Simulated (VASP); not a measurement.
Computed with PBE GGA, VASP's PBE PAW potentials (set 64) (plane waves; VASP 6.6.1).

VASP ran on this input.

INCAR:
```
SYSTEM = HgTe
NELM = 100   # most electronic steps
ENCUT = 250   # plane-wave cut-off (eV)
ALGO = Normal
EDIFF = 1E-6
LMAXMIX = 6   # l cut-off of mixed one-centre charges
PREC = Accurate
LCHARG = .FALSE.
LASPH = .TRUE.
ISMEAR = 0
LWAVE = .FALSE.
LREAL = .FALSE.
GGA = PE
ISIF = 2
SIGMA = 0.05
```

### POSCAR
```
HgTe
4.6592680
  0.0000000000   0.7071067816   0.7071067816
  0.7071067816   0.0000000000   0.7071067816
  0.7071067816   0.7071067816   0.0000000000
Hg Te
1 1
direct
  0.0000000000   0.0000000000   0.0000000000
  0.2500000000   0.2500000000   0.2500000000
```

KPOINTS:
```
Automatic mesh
0
Gamma
6 6 6
0 0 0
```

POTCAR, in this order: Hg Te (PBE.64 set). Program: vasp_std.

Output

OUTCAR:
```
 ion  position               nearest neighbor table
   1  0.000  0.000  0.000-   2 2.85   2 2.85   2 2.85   2 2.85
   2  0.250  0.250  0.250-   1 2.85   1 2.85   1 2.85   1 2.85
  LATTYP: Found a face centered cubic cell.
 ALAT       =     6.5892000000
 Subroutine PRICEL returns:
 Original cell was already a primitive cell.
 Subroutine GETGRP returns: Found 24 space group operations
The static configuration has the point symmetry T_d .
The dynamic configuration has the point symmetry T_d .
 Subroutine INISYM returns: Found 24 space group operations
 Subroutine IBZKPT returns following result:
 Found     16 irreducible k-points:

 Following reciprocal coordinates:
            Coordinates               Weight
  0.000000  0.000000  0.000000      1.000000
  0.166667  0.000000  0.000000      8.000000
  0.333333  0.000000  0.000000      8.000000
  0.500000  0.000000  0.000000      4.000000
  0.166667  0.166667  0.000000      6.000000
  0.333333  0.166667  0.000000     24.000000
  0.500000  0.166667  0.000000     24.000000
 -0.333333  0.166667  0.000000     24.000000
 -0.166667  0.166667  0.000000     12.000000
...
```

OSZICAR:
```
       N       E                     dE             d eps       ncg     rms          rms(c)
DAV:   1     0.657464601688E+02    0.65746E+02   -0.54161E+03   416   0.647E+02
DAV:   2    -0.154886718436E+01   -0.67295E+02   -0.64578E+02   491   0.195E+02
DAV:   3    -0.381484576427E+01   -0.22660E+01   -0.22618E+01   481   0.374E+01
DAV:   4    -0.383830338518E+01   -0.23458E-01   -0.23456E-01   596   0.335E+00
DAV:   5    -0.383834252027E+01   -0.39135E-04   -0.39135E-04   481   0.119E-01    0.716E+00
DAV:   6    -0.364112137889E+01    0.19722E+00   -0.46517E-01   481   0.927E+00    0.573E+00
DAV:   7    -0.363294168551E+01    0.81797E-02   -0.99472E-02   466   0.234E+00    0.213E+00
DAV:   8    -0.363203222418E+01    0.90946E-03   -0.99508E-03   436   0.123E+00    0.550E-01
DAV:   9    -0.363203239461E+01   -0.17043E-06   -0.77078E-04   491   0.322E-01    0.124E-01
DAV:  10    -0.363205563135E+01   -0.23237E-04   -0.78426E-05   467   0.811E-02    0.459E-02
DAV:  11    -0.363207016842E+01   -0.14537E-04   -0.36293E-05   461   0.507E-02    0.352E-02
DAV:  12    -0.363206850457E+01    0.16639E-05   -0.41206E-06   491   0.186E-02    0.188E-02
DAV:  13    -0.363206836469E+01    0.13988E-06   -0.47216E-07   303   0.402E-03
   1 F= -.36320684E+01 E0= -.36318898E+01  d E =-.357089E-03
```

**OUTCAR**
```
------------------------ aborting loop because EDIFF is reached ----------------------------------------
  FORCE on cell =-STRESS in cart. coord.  units (eV):
  Direction    XX          YY          ZZ          XY          YZ          ZX
  --------------------------------------------------------------------------------------
  Total        0.4808449      0.4808449      0.4808449      0.0000000      0.0000000      0.0000000
  in kB       10.7715333     10.7715333     10.7715333      0.0000000      0.0000000      0.0000000
  external PRESSURE =      10.7715333 kB  Pullay stress =       0.0000000 kB
  volume of cell :       71.52
      direct lattice vectors                 reciprocal lattice vectors
     0.000000000  3.294600000  3.294600000    -0.151763492  0.151763492  0.151763492
     3.294600000  0.000000000  3.294600000     0.151763492 -0.151763492  0.151763492
     3.294600000  3.294600000  0.000000000     0.151763492  0.151763492 -0.151763492
 POSITION                                       TOTAL-FORCE (eV/Angst)
 -----------------------------------------------------------------------------------
      0.00000      0.00000      0.00000        -0.000000     -0.000000     -0.000000
      1.64730      1.64730      1.64730         0.000000      0.000000      0.000000
 -----------------------------------------------------------------------------------
    total drift:                               -0.000001     -0.000001     -0.000001
  FREE ENERGIE OF THE ION-ELECTRON SYSTEM (eV)
  ---------------------------------------------------
  free  energy   TOTEN  =        -3.6320683647 eV

  energy  without entropy=       -3.6317112760  energy(sigma->0) =       -3.63188982
```
(Selected blocks of OUTCAR.)

OUTCAR:
```
 val. band max:        2.5144837865   @ k =   0.0000   0.0000   0.0000

 cond. band min:       3.2099451541   @ k =   0.5000   0.0000   0.0000


 Fermi energy:         2.5297121386

 k-point     1 :       0.0000    0.0000    0.0000
  band No.  band energies     occupation
      1      -9.0798      2.00000
      2      -4.5123      2.00000
      3      -4.5123      2.00000
      4      -4.5123      2.00000
      5      -4.0482      2.00000
      6      -4.0482      2.00000
      7       1.6430      2.00000
      8       2.5145      1.33334
      9       2.5145      1.33333
     10       2.5145      1.33333
     11       6.8366      0.00000
     12       6.8366      0.00000
     13       6.8366      0.00000

 k-point     2 :       0.1667    0.0000    0.0000
  band No.  band energies     occupation
      1      -8.9620      2.00000
      2      -4.4805      2.00000
      3      -4.4805      2.00000
      4      -4.4552      2.00000
      5      -4.0503      2.00000
      6      -4.0503      2.00000
      7       0.1987      2.00000
      8       2.2592      2.00000
      9       2.2592      2.00000
     10       3.2522      0.00000
     11       6.8401      0.00000
     12       7.1800      0.00000
     13       7.1800      0.00000

 k-point     3 :       0.3333    0.0000    0.0000
  band No.  band energies     occupation
      1      -8.7104      2.00000
      2      -4.4251      2.00000
      3      -4.4251      2.00000
      4      -4.1846      2.00000
      5      -4.0421      2.00000
      6      -4.0421      2.00000
      7      -1.5940      2.00000
      8       1.8270      2.00000
      9       1.8270      2.00000
     10       3.2984      0.00000
     11       7.5592      0.00000
     12       7.5592      0.00000
     13       8.2489      0.00000

 k-point     4 :       0.5000    0.0000    0.0000
  band No.  band energies     occupation
      1      -8.5759      2.00000
      2      -4.4035      2.00000
      3      -4.4035      2.00000
...
```

At this cut-off the stress carries a Pulay error, which pulls relaxed volumes low. Unless said otherwise, spin-orbit coupling is left out, though it shifts the bands of the heavy elements here.

The compound is HgTe in the zinc blende structure. It has no gap here: the threefold level at Γ is only partly filled (bands 8 to 10), so the printed valence and conduction band edges don't bound a gap. The cell was not relaxed at this level. The run is one of a series of settings (ENCUT = 250 against the base run), some of them coarse on purpose.
